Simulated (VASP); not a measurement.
Calculation: vdW-DF-cx, VASP's PBE PAW potentials (set 64) (plane waves; VASP 6.6.1).

VASP input:

**INCAR**
```
! general
SYSTEM    =  Ge
PREC      =  Accurate
ENCUT     =  520
LREAL     =  .FALSE.   ! projection in real space or not
LASPH     =  .TRUE.

! electronic loop
EDIFF     =  1E-7   ! SCF stop (eV)
NELM      =  100   ! most electronic steps
ALGO      =  Normal   ! blocked Davidson
LMAXMIX   =  4

! smearing
ISMEAR    =  1   ! Methfessel-Paxton
SIGMA     =  0.1   ! width (eV)

! functional
GGA       =  CX
LUSE_VDW  =  .TRUE.
AGGAC     =  0.0

! ions
ISIF      =  2   ! forces and stress, cell fixed

! output
LWAVE     =  .FALSE.
LCHARG    =  .FALSE.
```

**POSCAR**
```
Ge
1
    0.0000000000     2.8961132002     2.8961132002
    2.8961132002     0.0000000000     2.8961132002
    2.8961132002     2.8961132002     0.0000000000
Ge
2
Direct
  0.0000000000   0.0000000000   0.0000000000
  0.2500000000   0.2500000000   0.2500000000
```

**KPOINTS**
```
Automatic mesh
0
Gamma
11 11 11
0 0 0
```

POTCAR, in this order: Ge_d (PBE.64 set). Program: vasp_std.

The resulting files:

File OUTCAR:
```
 ion  position               nearest neighbor table
   1  0.000  0.000  0.000-   2 2.51   2 2.51   2 2.51   2 2.51
   2  0.250  0.250  0.250-   1 2.51   1 2.51   1 2.51   1 2.51
  LATTYP: Found a face centered cubic cell.
 ALAT       =     5.7922264004
 Subroutine PRICEL returns:
 Original cell was already a primitive cell.
 Subroutine GETGRP returns: Found 48 space group operations
The static configuration has the point symmetry T_d .
 The point group associated with its full space group is O_h .
The dynamic configuration has the point symmetry T_d .
 Subroutine INISYM returns: Found 48 space group operations
 Subroutine IBZKPT returns following result:
 Found     56 irreducible k-points:

 Following reciprocal coordinates:
            Coordinates               Weight
  0.000000  0.000000  0.000000      1.000000
  0.090909  0.000000  0.000000      8.000000
  0.181818  0.000000  0.000000      8.000000
  0.272727  0.000000  0.000000      8.000000
  0.363636  0.000000  0.000000      8.000000
  0.454545  0.000000  0.000000      8.000000
  0.090909  0.090909  0.000000      6.000000
  0.181818  0.090909  0.000000     24.000000
  0.272727  0.090909  0.000000     24.000000
  0.363636  0.090909  0.000000     24.000000
  0.454545  0.090909  0.000000     24.000000
 -0.454545  0.090909  0.000000     24.000000
 -0.363636  0.090909  0.000000     24.000000
 -0.272727  0.090909  0.000000     24.000000
 -0.181818  0.090909  0.000000     24.000000
 -0.090909  0.090909  0.000000     12.000000
  0.181818  0.181818  0.000000      6.000000
  0.272727  0.181818  0.000000     24.000000
  0.363636  0.181818  0.000000     24.000000
  0.454545  0.181818  0.000000     24.000000
 -0.454545  0.181818  0.000000     24.000000
 -0.363636  0.181818  0.000000     24.000000
 -0.272727  0.181818  0.000000     24.000000
 -0.181818  0.181818  0.000000     12.000000
  0.272727  0.272727  0.000000      6.000000
  0.363636  0.272727  0.000000     24.000000
  0.454545  0.272727  0.000000     24.000000
 -0.454545  0.272727  0.000000     24.000000
 -0.363636  0.272727  0.000000     24.000000
 -0.272727  0.272727  0.000000     12.000000
  0.363636  0.363636  0.000000      6.000000
  0.454545  0.363636  0.000000     24.000000
 -0.454545  0.363636  0.000000     24.000000
 -0.363636  0.363636  0.000000     12.000000
  0.454545  0.454545  0.000000      6.000000
 -0.454545  0.454545  0.000000     12.000000
  0.272727  0.181818  0.090909     24.000000
  0.363636  0.181818  0.090909     48.000000
  0.454545  0.181818  0.090909     48.000000
 -0.454545  0.181818  0.090909     48.000000
   k-points           NKPTS =     56   k-points in BZ     NKDIM =     56   number of bands    NBANDS=     18
   number of dos      NEDOS =    301   number of ions     NIONS =      2
   total plane-waves  NPLWV =  27000
   dimension x,y,z NGX =    30 NGY =   30 NGZ =   30
   dimension x,y,z NGXF=    60 NGYF=   60 NGZF=   60
   ions per type =               2
   PREC   = accura    normal or accurate (medium, high low for compatibility)
   ISTART =      0    job   : 0-new  1-cont  2-samecut
   ICHARG =      2    charge: 1-file 2-atom 10-const
   ISPIN  =      1    spin polarized calculation?
   LNONCOLLINEAR =      F non collinear calculations
   LSORBIT =      F    spin-orbit coupling
   INIWAV =      1    electr: 0-lowe 1-rand  2-diag
   ENCUT  =  520.0 eV  38.22 Ry    6.18 a.u.   7.62  7.62  7.62*2*pi/ulx,y,z
   NELM   =    100;   NELMIN=  2; NELMDL= -5     # of ELM steps
   EDIFF  = 0.1E-06   stopping-criterion for ELM
   LREAL  =      F    real-space projection
   NLSPLINE    = F    spline interpolate recip. space projectors
...
```

**OSZICAR**
```
       N       E                     dE             d eps       ncg     rms          rms(c)
DAV:   1     0.171117372549E+03    0.17112E+03   -0.15550E+04  2058   0.414E+03
DAV:   2     0.188917021126E+02   -0.15223E+03   -0.14949E+03  2024   0.540E+02
DAV:   3    -0.201996593950E+01   -0.20912E+02   -0.20763E+02  2186   0.149E+02
DAV:   4    -0.268608318017E+01   -0.66612E+00   -0.66462E+00  2302   0.306E+01
DAV:   5    -0.269776235953E+01   -0.11679E-01   -0.11677E-01  2282   0.420E+00    0.289E+00
DAV:   6    -0.263003368436E+01    0.67729E-01   -0.30264E-02  2166   0.208E+00    0.170E+00
DAV:   7    -0.259605647041E+01    0.33977E-01   -0.63010E-02  2086   0.246E+00    0.158E-01
DAV:   8    -0.259741923185E+01   -0.13628E-02   -0.56219E-03  2230   0.114E+00    0.440E-02
DAV:   9    -0.259762330293E+01   -0.20407E-03   -0.36838E-04  2168   0.267E-01    0.164E-02
DAV:  10    -0.259763249412E+01   -0.91912E-05   -0.24900E-05  2820   0.488E-02    0.626E-03
DAV:  11    -0.259763519517E+01   -0.27011E-05   -0.60353E-06  2168   0.285E-02    0.183E-03
DAV:  12    -0.259763512253E+01    0.72645E-07   -0.19757E-07  1740   0.853E-03
   1 F= -.25976351E+01 E0= -.25976882E+01  d E =0.159145E-03
```

OUTCAR:
```
------------------------ aborting loop because EDIFF is reached ----------------------------------------
  FORCE on cell =-STRESS in cart. coord.  units (eV):
  Direction    XX          YY          ZZ          XY          YZ          ZX
  --------------------------------------------------------------------------------------
  Total       -1.0260160     -1.0260160     -1.0260160      0.0000000      0.0000000      0.0000000
  in kB      -33.8367099    -33.8367099    -33.8367099      0.0000000      0.0000000      0.0000000
  external PRESSURE =     -33.8367099 kB  Pullay stress =       0.0000000 kB
  volume of cell :       48.58
      direct lattice vectors                 reciprocal lattice vectors
     0.000000000  2.896113200  2.896113200    -0.172645185  0.172645185  0.172645185
     2.896113200  0.000000000  2.896113200     0.172645185 -0.172645185  0.172645185
     2.896113200  2.896113200  0.000000000     0.172645185  0.172645185 -0.172645185
 POSITION                                       TOTAL-FORCE (eV/Angst)
 -----------------------------------------------------------------------------------
      0.00000      0.00000      0.00000         0.000000      0.000000      0.000000
      1.44806      1.44806      1.44806        -0.000000     -0.000000     -0.000000
 -----------------------------------------------------------------------------------
    total drift:                                0.000000      0.000000      0.000000
  FREE ENERGIE OF THE ION-ELECTRON SYSTEM (eV)
  ---------------------------------------------------
  free  energy   TOTEN  =        -2.5976351225 eV

  energy  without entropy=       -2.5977942674  energy(sigma->0) =       -2.59768817
```
(Selected blocks of OUTCAR.)

File OUTCAR:
```
 val. band max:        4.0310404421   @ k =   0.0909   0.0000   0.0000

 cond. band min:       4.1642389772   @ k =   0.4545   0.0000   0.0000


 Fermi energy:         4.1249059554

 k-point     1 :       0.0000    0.0000    0.0000
  band No.  band energies     occupation
      1     -20.5377      2.00000
      2     -20.5377      2.00000
      3     -20.5377      2.00000
      4     -20.5063      2.00000
      5     -20.5063      2.00000
      6     -20.3311      2.00000
      7     -20.3311      2.00000
      8     -20.3311      2.00000
      9     -20.3231      2.00000
     10     -20.3231      2.00000
     11      -8.0618      2.00000
     12       3.5613      2.00000
     13       4.2087      0.00155
     14       4.2087      0.00155
     15       4.2087      0.00153
     16       6.7022      0.00000
     17       6.7022      0.00000
     18       6.7022      0.00000

 k-point     2 :       0.0909    0.0000    0.0000
  band No.  band energies     occupation
      1     -20.5417      2.00000
      2     -20.5417      2.00000
      3     -20.5365      2.00000
      4     -20.5009      2.00000
      5     -20.5009      2.00000
      6     -20.3385      2.00000
      7     -20.3385      2.00000
      8     -20.3324      2.00000
      9     -20.3166      2.00000
     10     -20.3166      2.00000
     11      -7.9675      2.00000
     12       2.3106      2.00000
     13       4.0310      2.03508
     14       4.0310      2.03507
     15       4.8491     -0.00000
     16       6.9416      0.00000
     17       6.9417      0.00000
     18       7.0895      0.00000

 k-point     3 :       0.1818    0.0000    0.0000
  band No.  band energies     occupation
      1     -20.5485      2.00000
      2     -20.5485      2.00000
      3     -20.5334      2.00000
      4     -20.4904      2.00000
      5     -20.4904      2.00000
      6     -20.3482      2.00000
      7     -20.3482      2.00000
      8     -20.3360      2.00000
      9     -20.3090      2.00000
...
```

The compound is Ge in the diamond structure. This cell is one point of a volume scan, at 1.06 of the reference volume. The printed band edges don't mark a real gap: at Γ the threefold level (4.2087 eV) lies above the single level (3.5613 eV) and is almost empty, so the bands are inverted and this stretched cell is gapless at this level, whereas real Ge is a semiconductor.
